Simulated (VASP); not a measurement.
Input of a VASP 6.6.1 run:

INCAR

```
SYSTEM = ZnP
ALGO = Normal
EDIFF = 1E-6
ENCUT = 520
GGA = PS
ISIF = 2
ISMEAR = -1
LASPH = .TRUE.
LCHARG = .FALSE.
LREAL = .FALSE.
LWAVE = .FALSE.
NBANDS = 16
NELM = 80
PREC = Accurate
SIGMA = 0.05
```

File KPOINTS:

```
k-points
0
G
  8 8 8
  0 0 0
```

Contents of POSCAR:

```
ZnP
1.0
    3.4193851600      0.0000000000      0.0000000000
    0.0000000000      3.4193851600      0.0000000000
    0.0000000000      0.0000000000      3.4193851600
Zn P
1 1
Direct
    0.0000000000      0.0000000000      0.0000000000
    0.5000000000      0.5000000000      0.5000000000
```

Contents of KPOINTS_OPT:

```
path GXMGRX,MR
15
line-mode
reciprocal
 0.0000000000  0.0000000000  0.0000000000  G
 0.0000000000  0.5000000000  0.0000000000  X

 0.0000000000  0.5000000000  0.0000000000  X
 0.5000000000  0.5000000000  0.0000000000  M

 0.5000000000  0.5000000000  0.0000000000  M
 0.0000000000  0.0000000000  0.0000000000  G

 0.0000000000  0.0000000000  0.0000000000  G
 0.5000000000  0.5000000000  0.5000000000  R

 0.5000000000  0.5000000000  0.5000000000  R
 0.0000000000  0.5000000000  0.0000000000  X

 0.5000000000  0.5000000000  0.0000000000  M
 0.5000000000  0.5000000000  0.5000000000  R
```

Potentials or basis: VASP PAW PBE potentials, release 64 (Zn, P).

Command:

```console
$ cat potpaw_PBE.64/Zn/POTCAR potpaw_PBE.64/P/POTCAR > POTCAR
$ mpirun -np 1 vasp_std > vasp.out
```

**Question.** What does it give for the pressure?

**Answer.** -14.8 GPa.

**Question.** Estimate the band gap along the path.

**Answer.** None (metal or under the smearing width).

Levels at the corners of the path, in eV from the Fermi level:
```csv
point,band 6,band 7,band 8,band 9,band 10,band 11,band 12,band 13
Γ,-6.60,-0.26,-0.14,-0.14,-0.14,5.50,5.50,10.73
X,-6.59,-5.73,1.22,1.22,3.86,4.37,6.26,6.26
X,-6.59,-5.73,1.22,1.22,3.86,4.37,6.26,6.26
M,-6.25,-3.95,-3.95,-1.96,1.67,7.83,7.83,8.39
M,-6.25,-3.95,-3.95,-1.96,1.67,7.83,7.83,8.39
Γ,-6.60,-0.26,-0.14,-0.14,-0.14,5.50,5.50,10.73
Γ,-6.60,-0.26,-0.14,-0.14,-0.14,5.50,5.50,10.73
R,-6.50,-1.69,-1.69,-1.69,1.04,1.22,1.22,1.22
R,-6.50,-1.69,-1.69,-1.69,1.04,1.22,1.22,1.22
X,-6.59,-5.73,1.22,1.22,3.86,4.37,6.26,6.26
M,-6.25,-3.95,-3.95,-1.96,1.67,7.83,7.83,8.39
R,-6.50,-1.69,-1.69,-1.69,1.04,1.22,1.22,1.22
```

Caveat: the PAW data sets were made with another functional, which shifts forces and pressure a little.

The PBEsol band structure behind this (2 atoms in its input) took 26 s of wall time on one MPI rank of Intel Xeon Platinum 8488C (Sapphire Rapids). The host was shared with other jobs.
